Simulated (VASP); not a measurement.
Calculation: PBE GGA, VASP's PBE PAW potentials (set 64) (plane waves; VASP).

A VASP calculation is set up with these files.

**POSCAR**
```
MnO2
1
    4.4218962972     0.0000000000     0.0000000000
    0.0000000000     4.4218962972     0.0000000000
    0.0000000000     0.0000000000     2.8838412974
Mn O
2 4
Direct
  0.0000000000   0.0000000000   0.0000000000
  0.5000000000   0.5000000000   0.5000000000
  0.3044291845   0.3044291845   0.0000000000
  0.8044291845   0.1955708155   0.5000000000
  0.1955708155   0.8044291845   0.5000000000
  0.6955708155   0.6955708155   0.0000000000
```

### KPOINTS
```
Regular mesh
0
G
  6 6 10
0 0 0
```

### INCAR
```
! general
SYSTEM  = MnO2
PREC    = Accurate
ENCUT   = 520
LREAL   = .False.
LASPH   = .True.

! electronic loop
EDIFF   = 1E-6
NELM    = 100
ALGO    = Normal
LMAXMIX = 4

! smearing
ISMEAR  = 1
SIGMA   = 0.1

! functional
GGA     = PE

! spin
ISPIN   = 2
MAGMOM  = 3.0 -3.0 4*0.0

! ions
IBRION  = 2
NSW     = 60
ISIF    = 3
EDIFFG  = -0.02

! output
LWAVE   = .False.
LCHARG  = .False.
LORBIT  = 10
```

POTCAR, in this order: Mn_pv O (PBE.64 set). Program: vasp_std.

Output

File OSZICAR:
```
       N       E                     dE             d eps       ncg     rms          rms(c)
DAV:   1     0.646303696546E+03    0.64630E+03   -0.28772E+04  7400   0.201E+03
DAV:   2     0.204296399561E+02   -0.62587E+03   -0.58996E+03  7698   0.567E+02
DAV:   3    -0.610252575186E+02   -0.81455E+02   -0.79389E+02  9250   0.192E+02
DAV:   4    -0.642127806537E+02   -0.31875E+01   -0.29476E+01  8216   0.343E+01
DAV:   5    -0.642692951683E+02   -0.56515E-01   -0.56456E-01  7546   0.525E+00    0.433E+01
DAV:   6    -0.599238139289E+02    0.43455E+01   -0.17736E+02  9262   0.120E+02    0.568E+01
DAV:   7    -0.503883837343E+02    0.95354E+01   -0.14062E+02  9410   0.124E+02    0.200E+01
DAV:   8    -0.483800164977E+02    0.20084E+01   -0.91075E+00  7726   0.286E+01    0.867E+00
DAV:   9    -0.479085222610E+02    0.47149E+00   -0.22447E+00  9682   0.155E+01    0.331E+00
DAV:  10    -0.479262124064E+02   -0.17690E-01   -0.22354E-01  7566   0.379E+00    0.178E+00
DAV:  11    -0.479195865339E+02    0.66259E-02   -0.33284E-02  7914   0.195E+00    0.440E-01
DAV:  12    -0.479201026383E+02   -0.51610E-03   -0.36767E-03  7974   0.692E-01    0.235E-01
DAV:  13    -0.479200374021E+02    0.65236E-04   -0.29145E-04  8656   0.204E-01    0.912E-02
DAV:  14    -0.479200232790E+02    0.14123E-04   -0.72639E-05  8218   0.105E-01    0.355E-02
DAV:  15    -0.479200197880E+02    0.34910E-05   -0.94462E-05  7620   0.131E-01    0.241E-02
DAV:  16    -0.479200178020E+02    0.19860E-05   -0.17262E-05  7614   0.587E-02    0.749E-03
DAV:  17    -0.479200178600E+02   -0.58038E-07   -0.19336E-06  5654   0.186E-02
   1 F= -.47920018E+02 E0= -.47919812E+02  d E =-.479200E+02  mag=     0.0000
       N       E                     dE             d eps       ncg     rms          rms(c)
DAV:   1    -0.479238629594E+02   -0.38452E-02   -0.16048E-01  7200   0.324E+00    0.489E-01
DAV:   2    -0.479218288333E+02    0.20341E-02   -0.86752E-03  8428   0.117E+00    0.386E-01
DAV:   3    -0.479212117364E+02    0.61710E-03   -0.41396E-03  9978   0.865E-01    0.226E-01
DAV:   4    -0.479207044640E+02    0.50727E-03   -0.13160E-03  9378   0.399E-01    0.870E-02
DAV:   5    -0.479207120223E+02   -0.75582E-05   -0.15040E-04  7530   0.112E-01    0.399E-02
DAV:   6    -0.479207090833E+02    0.29389E-05   -0.76687E-06  8414   0.264E-02    0.201E-02
DAV:   7    -0.479207089029E+02    0.18040E-06   -0.35618E-06  7456   0.198E-02
   2 F= -.47920709E+02 E0= -.47920512E+02  d E =-.691043E-03  mag=     0.0000
       N       E                     dE             d eps       ncg     rms          rms(c)
DAV:   1    -0.479207903359E+02   -0.81253E-04   -0.34365E-03  7200   0.475E-01    0.713E-02
DAV:   2    -0.479207466912E+02    0.43645E-04   -0.18784E-04  8346   0.172E-01    0.564E-02
DAV:   3    -0.479207336232E+02    0.13068E-04   -0.88254E-05  9964   0.127E-01    0.330E-02
DAV:   4    -0.479207228139E+02    0.10809E-04   -0.27640E-05  9412   0.578E-02    0.127E-02
DAV:   5    -0.479207230220E+02   -0.20811E-06   -0.31902E-06  6604   0.163E-02
   3 F= -.47920723E+02 E0= -.47920528E+02  d E =-.705162E-03  mag=    -0.0000
       N       E                     dE             d eps       ncg     rms          rms(c)
DAV:   1    -0.479207290203E+02   -0.62064E-05   -0.29166E-04  7200   0.138E-01    0.216E-02
DAV:   2    -0.479207251517E+02    0.38685E-05   -0.16732E-05  8512   0.512E-02    0.170E-02
DAV:   3    -0.479207239960E+02    0.11557E-05   -0.80038E-06  8346   0.382E-02    0.101E-02
DAV:   4    -0.479207229746E+02    0.10214E-05   -0.23092E-06  5534   0.175E-02    0.428E-03
DAV:   5    -0.479207230063E+02   -0.31729E-07   -0.42336E-07  3600   0.593E-03
   4 F= -.47920723E+02 E0= -.47920528E+02  d E =-.705146E-03  mag=    -0.0000
       N       E                     dE             d eps       ncg     rms          rms(c)
DAV:   1    -0.479212527456E+02   -0.52977E-03   -0.52415E-02  7200   0.188E+00    0.241E-01
DAV:   2    -0.479212664884E+02   -0.13743E-04   -0.61436E-03  8688   0.105E+00    0.283E-01
DAV:   3    -0.479207986371E+02    0.46785E-03   -0.19985E-03  8986   0.588E-01    0.679E-02
DAV:   4    -0.479207785201E+02    0.20117E-04   -0.26731E-04  7816   0.118E-01    0.319E-02
DAV:   5    -0.479207736865E+02    0.48336E-05   -0.20447E-05  9676   0.399E-02    0.165E-02
DAV:   6    -0.479207729482E+02    0.73831E-06   -0.55096E-06  6240   0.251E-02
   5 F= -.47920773E+02 E0= -.47920580E+02  d E =-.499419E-04  mag=    -0.0000
```

File OUTCAR:
```
------------------------ aborting loop because EDIFF is reached ----------------------------------------
  FORCE on cell =-STRESS in cart. coord.  units (eV):
  Direction    XX          YY          ZZ          XY          YZ          ZX
  --------------------------------------------------------------------------------------
  Total       -0.0426493     -0.0426493     -0.0513829     -0.0000000      0.0000000      0.0000000
  in kB       -1.2104926     -1.2104926     -1.4583736     -0.0000000      0.0000000      0.0000000
  external PRESSURE =      -1.2931196 kB  Pullay stress =       0.0000000 kB
  volume of cell :       56.45
      direct lattice vectors                 reciprocal lattice vectors
     4.431129258  0.000000000  0.000000000     0.225676107  0.000000000  0.000000000
    -0.000000000  4.431129258  0.000000000     0.000000000  0.225676107  0.000000000
     0.000000000  0.000000000  2.874959005     0.000000000  0.000000000  0.347831047
 POSITION                                       TOTAL-FORCE (eV/Angst)
 -----------------------------------------------------------------------------------
      4.43113      0.00000      2.87496         0.000000      0.000000      0.000000
      2.21556      2.21556      1.43748         0.000000      0.000000      0.000000
      1.34819      1.34819      0.00000         0.004134      0.004134      0.000000
      3.56376      0.86737      1.43748         0.004134     -0.004134     -0.000000
      0.86737      3.56376      1.43748        -0.004134      0.004134      0.000000
      3.08293      3.08293      0.00000        -0.004134     -0.004134     -0.000000
 -----------------------------------------------------------------------------------
    total drift:                                0.000000      0.000000      0.000000
  FREE ENERGIE OF THE ION-ELECTRON SYSTEM (eV)
  ---------------------------------------------------
  free  energy   TOTEN  =       -47.9207729482 eV

  energy  without entropy=      -47.9201930327  energy(sigma->0) =      -47.92057964

 total charge

# of ion       s       p       d       tot
------------------------------------------
    1        0.346   6.452   4.899  11.697
    2        0.346   6.452   4.899  11.697
    3        1.569   3.450   0.000   5.019
    4        1.569   3.450   0.000   5.019
    5        1.569   3.450   0.000   5.019
    6        1.569   3.450   0.000   5.019
--------------------------------------------------
tot          6.968  26.703   9.799  43.470

 magnetization (x)

# of ion       s       p       d       tot
------------------------------------------
    1        0.013   0.021   2.488   2.522
    2       -0.013  -0.021  -2.488  -2.522
    3       -0.001  -0.048   0.000  -0.049
    4        0.001   0.048   0.000   0.049
    5        0.001   0.048   0.000   0.049
    6       -0.001  -0.048   0.000  -0.049
--------------------------------------------------
tot          0.000   0.000  -0.000  -0.000

 reached required accuracy - stopping structural energy minimisation
```
(Selected blocks of OUTCAR.)

**CONTCAR**
```
MnO2
   1.00000000000000
     4.4311292578505830    0.0000000000000000    0.0000000000000000
    -0.0000000000000000    4.4311292578505830    0.0000000000000000
     0.0000000000000000    0.0000000000000000    2.8749590049656155
  Mn              O
     2     4
Direct
     1.0000000000000000    0.0000000000000000    1.0000000000000000
     0.5000000000000000    0.5000000000000000    0.5000000000000000
     0.3042553646331769    0.3042553646331769    0.0000000000000000
     0.8042553646331770    0.1957446353668230    0.5000000000000000
     0.1957446353668230    0.8042553646331770    0.5000000000000000
     0.6957446353668230    0.6957446353668230    0.0000000000000000
```

### OUTCAR
```
 val. band max:        5.1454412229   @ k =   0.5000   0.3333   0.1000

 cond. band min:       5.1707200185   @ k =   0.3333   0.3333   0.1000


 Fermi energy:         5.1523735126

 spin component 1

 k-point     1 :       0.0000    0.0000    0.0000
  band No.  band energies     occupation
      1     -45.4309      1.00000
      2     -45.3488      1.00000
      3     -45.2690      1.00000
      4     -42.5970      1.00000
      5     -42.5587      1.00000
      6     -42.5254      1.00000
      7     -14.6330      1.00000
      8     -12.8172      1.00000
      9     -12.5193      1.00000
     10     -12.4191      1.00000
     11      -2.4928      1.00000
     12      -1.6442      1.00000
     13      -1.0183      1.00000
     14      -0.4137      1.00000
     15       0.0280      1.00000
     16       1.2312      1.00000
     17       1.3083      1.00000
     18       1.8085      1.00000
     19       2.8463      1.00000
     20       2.8984      1.00000
     21       3.5623      1.00000
     22       3.5744      1.00000
     23       4.0548      1.00000
     24       4.1220      1.00000
     25       4.7505      1.00000
     26       4.9425      1.00575
     27       5.5412     -0.00000
     28       6.2722     -0.00000
     29       7.1062     -0.00000
     30       8.2672      0.00000

 k-point     2 :       0.1667    0.0000    0.0000
  band No.  band energies     occupation
      1     -45.4309      1.00000
      2     -45.3488      1.00000
      3     -45.2690      1.00000
      4     -42.5969      1.00000
      5     -42.5587      1.00000
      6     -42.5255      1.00000
      7     -14.5288      1.00000
      8     -12.9477      1.00000
      9     -12.5247      1.00000
     10     -12.4396      1.00000
     11      -2.3077      1.00000
     12      -1.5555      1.00000
     13      -0.8386      1.00000
     14      -0.4089      1.00000
     15       0.0592      1.00000
     16       1.0144      1.00000
...
```

The compound is MnO2 in the rutile structure. This run relaxes it with a collinear antiferromagnetic order, a simplification of the real helical one. PBE makes it a metal here: the band maximum and minimum printed are only the highest filled and lowest empty levels on the mesh, not the edges of a gap. Symmetry was kept, so distortions that lower it aren't found. The start is the result of an earlier pass.
